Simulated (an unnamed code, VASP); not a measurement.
## Ga7P7H18 (GaP wire along [111], 14 atoms a period, H-terminated) in two plane-wave programs

One calculation is typed for both programs; each brings its own data sets. How far apart do they land? The cell is taken from a series of runs on this material, whose earlier steps may have relaxed, scaled, displaced or heated it; both programs get it as it stands.

Calculated with the unnamed code; plane waves, with VASP 6.6.1 beside it; r2SCAN.

## (1) The starting structure

The cell holds 32 atoms: 7 Ga, 7 P and 18 H. Its edges and angles: a = 13.276 Å, b = 14.137 Å, c = 9.520 Å, α = 90.0°, β = 90.0°, γ = 90.0°. Vacuum lies along a and b. The structure's axis is c.

## (2) the unnamed code: single point, r2SCAN

The unnamed code runs on its PAW soft_1 files.

A single point takes one fixed geometry, so differences don't come from the geometry; what else differs is listed under the comparison.

Input file input.yaml:

```yaml
crystal:
  lattice:
    - [13.276, 0.0, 0.0]
    - [0.0, 14.137, 0.0]
    - [0.0, 0.0, 9.5204626527]
  atoms:
    - { symbol: Ga, position: [0.50001083, 0.505051287, 0.027843684] }
    - { symbol: P, position: [0.50001083, 0.504952594, 0.269431213] }
    - { symbol: H, position: [0.253440502, 0.483135914, 0.277542078] }
    - { symbol: H, position: [0.35669288, 0.315263884, 0.277680537] }
    - { symbol: H, position: [0.396777698, 0.716332169, 0.27752557] }
    - { symbol: H, position: [0.603243962, 0.716332169, 0.27752557] }
    - { symbol: H, position: [0.64332878, 0.315263884, 0.277680537] }
    - { symbol: H, position: [0.746581158, 0.483135914, 0.277542078] }
    - { symbol: Ga, position: [0.346529202, 0.421718433, 0.321919949] }
    - { symbol: Ga, position: [0.50001083, 0.671423269, 0.321908223] }
    - { symbol: Ga, position: [0.653492458, 0.421718433, 0.321919949] }
    - { symbol: P, position: [0.359279292, 0.428695833, 0.577259162] }
    - { symbol: P, position: [0.50001083, 0.657639635, 0.577236424] }
    - { symbol: P, position: [0.640742368, 0.428695833, 0.577259162] }
    - { symbol: H, position: [0.249253446, 0.640903877, 0.618386768] }
    - { symbol: H, position: [0.50001083, 0.233102227, 0.618472027] }
    - { symbol: H, position: [0.750768214, 0.640903877, 0.618386768] }
    - { symbol: H, position: [0.27377136, 0.382336125, 0.635756503] }
    - { symbol: H, position: [0.50001083, 0.750378224, 0.635668504] }
    - { symbol: H, position: [0.7262503, 0.382336125, 0.635756503] }
    - { symbol: Ga, position: [0.348248364, 0.587317874, 0.65613625] }
    - { symbol: Ga, position: [0.50001083, 0.340436728, 0.656184013] }
    - { symbol: Ga, position: [0.651773296, 0.587317874, 0.65613625] }
    - { symbol: P, position: [0.361104253, 0.58035824, 0.911375703] }
    - { symbol: P, position: [0.50001083, 0.354401525, 0.911393471] }
    - { symbol: P, position: [0.638917407, 0.58035824, 0.911375703] }
    - { symbol: H, position: [0.272598579, 0.540837724, 0.971277593] }
    - { symbol: H, position: [0.35329817, 0.672115488, 0.971217857] }
    - { symbol: H, position: [0.419305937, 0.302180062, 0.971277241] }
    - { symbol: H, position: [0.580715723, 0.302180062, 0.971277241] }
    - { symbol: H, position: [0.64672349, 0.672115488, 0.971217857] }
    - { symbol: H, position: [0.727423081, 0.540837724, 0.971277593] }
kpoints:
  mp_grid: { grid: [1, 1, 7] }
  band_path: { path: ["Γ", Z], npoints: 90 }
scf:
  occupations: { method: fermi_dirac, width: 0.05 }
hamiltonian:
  xc: r2scan
  pseudopotentials: { kind: paw, paw: { folder: soft_1 } }
```

Launch:

```
$ dft run input.yaml --threads 4 --pin off --max-ram 16384MiB --backend cpu --events-out ev --progress --plain --runs-dir out
```

Numbers of over 12 decimals in the logs are rounded to 6 here.

Output:

```text
Engine: dft, aarch64-unknown-linux-gnu
Pseudopotentials: kind: paw
Pseudopotential: Ga, paw, valence charge 13, recommended cutoff 500 eV (meta_gga), soft_1/Ga.paw
Pseudopotential: P, paw, valence charge 5, recommended cutoff 500 eV (meta_gga), soft_1/P.paw
Pseudopotential: H, paw, valence charge 1, recommended cutoff 500 eV (meta_gga), soft_1/H.paw
Functional definition: r2SCAN
  parameter k0 = 0.174
  parameter k1 = 0.065
  parameter a1 = 4.9479
  exchange = r2scan_x(k0 = k0, k1 = k1, a1 = a1)
  correlation = r2scan_c
Crystal: 32 atoms, lattice volume = 1786.827 Å³
Basis set: ecut = 500 eV, 45385 PW (Γ), exchange–correlation on 400×432×288 points (64 copies of the dense FFT grid, shifted against one another)
Bands: 104, of which v1, the nominal top of the filled ones, is band 72 counted from 1 (71 counted from 0)
Symmetry: 2 space group operations
Space group: Pm (ITA 6), of the structure as read, at distance tolerance 1.2e-4 Å
k-points: 4 of 7 (time reversal used)
Non-local potential: Ga, projectors of the file, l = 0: 2, l = 1: 2, l = 2: 3, l = 3: 1
Non-local potential: P, projectors of the file, l = 0: 2, l = 1: 2, l = 2: 1
Non-local potential: H, projectors of the file, l = 0: 2, l = 1: 1
PAW form: soft (Blöchl's): semilocal exchange-correlation on the pseudo side does not see the compensation charge
PAW frozen core: Ga, regenerated for the run's functional (the file was generated under x = pbe(κ = 0.804, μ = 0.219515), c = pbe(β = 0.066725))
PAW frozen core: P, regenerated for the run's functional (the file was generated under x = pbe(κ = 0.804, μ = 0.219515), c = pbe(β = 0.066725))
PAW one-centre angular grid: Ga, 590 points (default); XC on 160 Gauss nodes
PAW one-centre angular grid: P, 302 points (default); XC on 160 Gauss nodes
PAW one-centre angular grid: H, 302 points (default); XC on 160 Gauss nodes
Initial density: superposition of atomic densities (neutral atoms: chi_scale 0, normalization atom)
Initial wavefunctions: pseudopotential atomic-orbital guess
Functional: x = r2scan, c = r2scan; τ floored in thin density (d = 2e-4 eV/Å³)
SCF iter   1: F=—  HF=-32139.330946 eV  |F-HF|=—  |Δ(HF+E_count)|=         —  Δρ=3.34e-2  dr2=1.77e1  dr2_τ=2.57e-1  ethr=3.10e-3  ⟨swp⟩=9.5  Hψ=2278  notcnv=0  defer=22
preconditioner: auto → Resta (q_TF=auto, 1.793 Å⁻¹)  ε∞=1.5  [insulator: Δε(μ)=4.273 eV  Ē_g=14.835 eV  σ=0.050 eV  W_gap=1.00  n_scr=170 (ndim 8)  ℏωp=10.5 eV  f_vac=0.636  D(μ)=0.00/eV (n_scr^D=0)  ε∞_Penn≈1.5  vacuum switching on, ρ_ref=1.6e-2 e/Å³]
SCF iter   2: F=—  HF=-32135.583203 eV  |F-HF|=—  |Δ(HF+E_count)|=    3.75e0  Δρ=1.53e-2  dr2=3.34e0  dr2_τ=4.72e-2  ethr=3.10e-3  ⟨swp⟩=3.0  Hψ=665  notcnv=0  defer=101
SCF iter   3: F=—  HF=-32135.366039 eV  |F-HF|=—  |Δ(HF+E_count)|=   2.17e-1  Δρ=3.12e-3  dr2=4.46e-1  dr2_τ=6.88e-3  ethr=2.32e-3  ⟨swp⟩=3.2  Hψ=575  notcnv=0  defer=101
SCF iter   4: F=—  HF=-32135.264809 eV  |F-HF|=—  |Δ(HF+E_count)|=   1.01e-1  Δρ=1.16e-3  dr2=2.02e-2  dr2_τ=5.82e-4  ethr=3.10e-4  ⟨swp⟩=4.0  Hψ=793  notcnv=0  defer=101
SCF iter   5: F=—  HF=-32135.271560 eV  |F-HF|=—  |Δ(HF+E_count)|=   6.75e-3  Δρ=3.04e-4  dr2=1.35e-3  dr2_τ=5.69e-5  ethr=1.40e-5  ⟨swp⟩=2.0  Hψ=674  notcnv=0  defer=101
SCF iter   6: F=—  HF=-32135.272456 eV  |F-HF|=—  |Δ(HF+E_count)|=   8.96e-4  Δρ=9.32e-5  dr2=1.19e-4  dr2_τ=6.15e-6  ethr=9.35e-7  ⟨swp⟩=2.0  Hψ=622  notcnv=0  defer=101
SCF iter   7: F=—  HF=-32135.272664 eV  |F-HF|=—  |Δ(HF+E_count)|=   2.08e-4  Δρ=2.96e-5  dr2=1.26e-5  dr2_τ=6.63e-7  ethr=8.27e-8  ⟨swp⟩=2.0  Hψ=618  notcnv=0  defer=101
SCF iter   8: F=—  HF=-32135.272697 eV  |F-HF|=—  |Δ(HF+E_count)|=   3.28e-5  Δρ=8.92e-6  dr2=1.27e-6  dr2_τ=4.13e-8  ethr=8.75e-9  ⟨swp⟩=2.0  Hψ=626  notcnv=0  defer=101
SCF iter   9: F=—  HF=-32135.272699 eV  |F-HF|=—  |Δ(HF+E_count)|=   2.68e-6  Δρ=2.72e-6  dr2=1.58e-7  dr2_τ=5.84e-9  ethr=8.84e-10  ⟨swp⟩=2.0  Hψ=583  notcnv=0  defer=101
SCF iter  10: F=-32135.272700 eV  HF=-32135.272700 eV  |F-HF|=4.37e-8  |Δ(HF+E_count)|=   3.86e-7  Δρ=9.44e-7  dr2=1.44e-8  dr2_τ=3.85e-10  ethr=6.94e-11  ⟨swp⟩=20.5  Hψ=2780  notcnv=0
SCF 1 converged in 10 iterations: F = -32135.272700 eV  dr2 = 1.44e-8
  greatest PAW one-centre occupation: 0.993 electrons in one spin orbital (limit 2), on the Ga atom at site 0 (counted from 0), in its partial waves of l = 2
NSCF: frozen V_eff on 91 k-points
SCF converged after 10 iterations
Free energy (F): -32135.272700 eV
Harris-Foulkes:  -32135.272700 eV  (|F-HF|=4.37e-8)
Internal energy: -32135.272700 eV  (E = F + TS)
E sigma→0 (E₀):  -32135.272700 eV
Fermi energy:    -2.087994 eV
--- Per-component energies (eV) ---
  E_band       = -1840.567055
  E_kinetic    = 1489.537118
  E_local      = -41793.892839  (includes V_loc(G=0)·N_el)
  E_nonlocal   = -404.736500
  E_hartree    = 21458.244772
  E_xc         = -1032.957920
  E_vxc        = -1080.181820  (∫ρ·V_xc dr)
  E_paw        = -18019.474538  (= ΣΔE_a)
  E_vpaw       = -3024.130299  (= ΣTr[D̂ρ^β])
  E_aug_tail   = -0.001098  (compensation charges beyond the density's cutoff)
  E_vtau       = 56.351576  (kinetic-family band-sum trace: ∫τ·v_τ [+ j·A + Jᵃ·Aᵃ] dr)
  E_ewald      = 6173.215659
  E_core_change = -5.207353  (= ΣΔE_core)
  E_smearing   = -0.000000  (= −TS)
  E_closure    = -0.000000  (closes the sum)
  Σ components = -32135.272700   (vs F -32135.272700, Δ=0.00e0)
--- Band table (eV) ---
  k-point 0: bands = [... 68 lower, -4.7470, -4.2664, -4.2663, -4.1086, 0.1432, 0.1433, 0.1449, 0.4861, ... 28 higher]
  k-point 1: bands = [... 68 lower, -4.7352, -4.2633, -4.2632, -4.1692, 0.0987, 0.1074, 0.1082, 0.5790, ... 28 higher]
  k-point 2: bands = [... 68 lower, -4.6669, -4.3471, -4.2552, -4.2551, 0.0107, 0.0928, 0.0943, 0.5458, ... 28 higher]
  k-point 3: bands = [... 68 lower, -4.6352, -4.6145, -4.2474, -4.2473, -0.0507, 0.1192, 0.1208, 0.3482, ... 28 higher]
```

Elapsed: 12 min, on 4 threads of Arm Neoverse V1, shared host; peak memory 14 GiB.

Reading the cycles: dr2 is the Hartree energy of the density residual (eV), the measure of convergence; HF is the Harris–Foulkes estimate of the energy, which meets the free energy F at convergence.

## (3) VASP: single point, r2SCAN

The same cell, functional, mesh and smearing now go to VASP, with its own data sets.

Lines of VASP's logs that name or quote its potential files are left out.

Input file INCAR:

```
SYSTEM = Ga7P7H18
PREC = Accurate
ENCUT = 440
EDIFF = 1E-06
NELM = 120
ISMEAR = -1
SIGMA = 0.05
LREAL = Auto
ALGO = Normal
METAGGA = R2SCAN
LASPH = .TRUE.
NBANDS = 96
LORBIT = 11
LWAVE = .FALSE.
LCHARG = .FALSE.
ISIF = 2
GGA_COMPAT = .FALSE.
EFERMI = MIDGAP
LMIXTAU = .TRUE.
KPAR = 4
```

Input file POSCAR:

```
Ga7P7H18
1.0
   13.2760000000      0.0000000000      0.0000000000
    0.0000000000     14.1370000000      0.0000000000
    0.0000000000      0.0000000000      9.5204626527
Ga P H
7 7 18
Direct
    0.5000108300      0.5050512870      0.0278436840
    0.3465292020      0.4217184330      0.3219199490
    0.5000108300      0.6714232690      0.3219082230
    0.6534924580      0.4217184330      0.3219199490
    0.3482483640      0.5873178740      0.6561362500
    0.5000108300      0.3404367280      0.6561840130
    0.6517732960      0.5873178740      0.6561362500
    0.5000108300      0.5049525940      0.2694312130
    0.3592792920      0.4286958330      0.5772591620
    0.5000108300      0.6576396350      0.5772364240
    0.6407423680      0.4286958330      0.5772591620
    0.3611042530      0.5803582400      0.9113757030
    0.5000108300      0.3544015250      0.9113934710
    0.6389174070      0.5803582400      0.9113757030
    0.2534405020      0.4831359140      0.2775420780
    0.3566928800      0.3152638840      0.2776805370
    0.3967776980      0.7163321690      0.2775255700
    0.6032439620      0.7163321690      0.2775255700
    0.6433287800      0.3152638840      0.2776805370
    0.7465811580      0.4831359140      0.2775420780
    0.2492534460      0.6409038770      0.6183867680
    0.5000108300      0.2331022270      0.6184720270
    0.7507682140      0.6409038770      0.6183867680
    0.2737713600      0.3823361250      0.6357565030
    0.5000108300      0.7503782240      0.6356685040
    0.7262503000      0.3823361250      0.6357565030
    0.2725985790      0.5408377240      0.9712775930
    0.3532981700      0.6721154880      0.9712178570
    0.4193059370      0.3021800620      0.9712772410
    0.5807157230      0.3021800620      0.9712772410
    0.6467234900      0.6721154880      0.9712178570
    0.7274230810      0.5408377240      0.9712775930
```

Input file KPOINTS:

```
Automatic mesh
0
Gamma
1 1 7
0 0 0
```

Potentials, in the order of the species: Ga_d, P and H (PBE family, release 64).

Launch:

```
$ mpirun -np 4 vasp_std
```

Output:

```text
[banner, memory and clock lines left out]
running    4 mpi-ranks, on    1 nodes
[...]
|                                                                             |
|               ----> ADVICE to this user running VASP <----                  |
|                                                                             |
|     You enforced a specific xc type in the INCAR file but a different       |
|     [... a line on the potential file left out ...]
|     I HOPE YOU KNOW WHAT YOU ARE DOING!                                     |
|                                                                             |

 LDA part: xc-table for (None), standard interpolation
 POSCAR, INCAR and KPOINTS ok, starting setup
[...]
entering main loop
       N       E                     dE             d eps       ncg     rms          rms(c)
DAV:   1     0.793156515495E+03    0.79316E+03   -0.52458E+04   928   0.107E+03
DAV:   2    -0.107440684797E+03   -0.90060E+03   -0.86992E+03  1080   0.264E+02
DAV:   3    -0.222209849681E+03   -0.11477E+03   -0.11407E+03   912   0.998E+01
DAV:   4    -0.230225792170E+03   -0.80159E+01   -0.79979E+01  1104   0.301E+01
[...]
DAV:  36    -0.207308172633E+03   -0.14224E-04   -0.14777E-05   680   0.179E-02    0.180E-03
DAV:  37    -0.207308173847E+03   -0.12142E-05   -0.37481E-06   696   0.987E-03    0.171E-03
DAV:  38    -0.207308174229E+03   -0.38218E-06   -0.12178E-06   568   0.595E-03
   1 F= -.20730817E+03 E0= -.20730817E+03  d E =-.438492E-17
```

OUTCAR, selected parts (step 3):

```text
  Total       -5.7700521     -5.8022760     -5.6985465      0.0000000     -0.0039546      0.0000000
  in kB       -5.1737776     -5.2026715     -5.1096614      0.0000000     -0.0035459      0.0000000
  external PRESSURE =      -5.1620369 kB  Pullay stress =       0.0000000 kB

 POSITION                                       TOTAL-FORCE (eV/Angst)
 -----------------------------------------------------------------------------------
      6.63814      7.13991      0.26508         0.000000      0.006965     -0.048420
      4.60052      5.96183      3.06483         0.067922      0.032318      0.033481
      6.63814      9.49191      3.06472         0.000000     -0.087772      0.032203
      8.67577      5.96183      3.06483        -0.067922      0.032318      0.033481
      4.62335      8.30291      6.24672         0.058157     -0.017123     -0.015369
      6.63814      4.81275      6.24718         0.000000      0.051958     -0.016517
      8.65294      8.30291      6.24672        -0.058157     -0.017123     -0.015369
      6.63814      7.13851      2.56511         0.000000     -0.000601     -0.172964
      4.76979      6.06047      5.49577        -0.111963     -0.064836      0.081840
      6.63814      9.29705      5.49556         0.000000      0.129139      0.078879
      8.50650      6.06047      5.49577         0.111963     -0.064836      0.081840
      4.79402      8.20452      8.67672        -0.137203      0.078649      0.204099
      6.63814      5.01017      8.67689         0.000000     -0.156006      0.202247
      8.48227      8.20452      8.67672         0.137203      0.078649      0.204099
[...]
-----------------------------------------------------------------------------------
    total drift:                                0.000014      0.006711     -0.022485

  FREE ENERGIE OF THE ION-ELECTRON SYSTEM (eV)
  ---------------------------------------------------
  free  energy   TOTEN  =      -207.3081742293 eV

  energy  without entropy=     -207.3081742293  energy(sigma->0) =     -207.30817423

[... 3 further parts left out ...]
[key lines of the parts left out:]
E-fermi :  -2.4882
```

## (4) Differences

Known differences besides the potentials themselves: VASP keeps PBE cores, the unnamed code makes them for the functional; the cutoff is 500 eV in the unnamed code and 440 eV in VASP (PREC = Accurate, projectors in real space). Total energies have different zeros and are not compared.

Compared:

| quantity | unnamed code | VASP | difference |
| --- | --- | --- | --- |
| gap on the k mesh (eV) | 4.058 | 4.059 | -0.001 |

A gap on the mesh is an upper bound, since the band edges may lie between its points.

## (5) What came out

| Quantity | Value |
| --- | --- |
| difference in gap on the k mesh (single point, r2SCAN) | -0.0011 eV |

**Reading.** The difference in gap on the k mesh is -0.0011 eV (single point, r2SCAN), within the 0.08 eV picked in this series as the mark of a large difference. How closely two codes agree says nothing of how well the functional describes the real material.

[Lines on the potential files, build, host, timing and source positions are cut from VASP's logs without a mark.]

[Logs are printed without paths, hosts, clocks, repeated set-up lines and the standing remarks that a program may print on its own settings, such as how far it seeks lower states.]

[Hosts, paths, dates, database ids (printed as entryN), source tags and the programs' standing remarks are cut or masked in the printed files.]

[VASP runs that did not converge can be left out without a line of their own.]
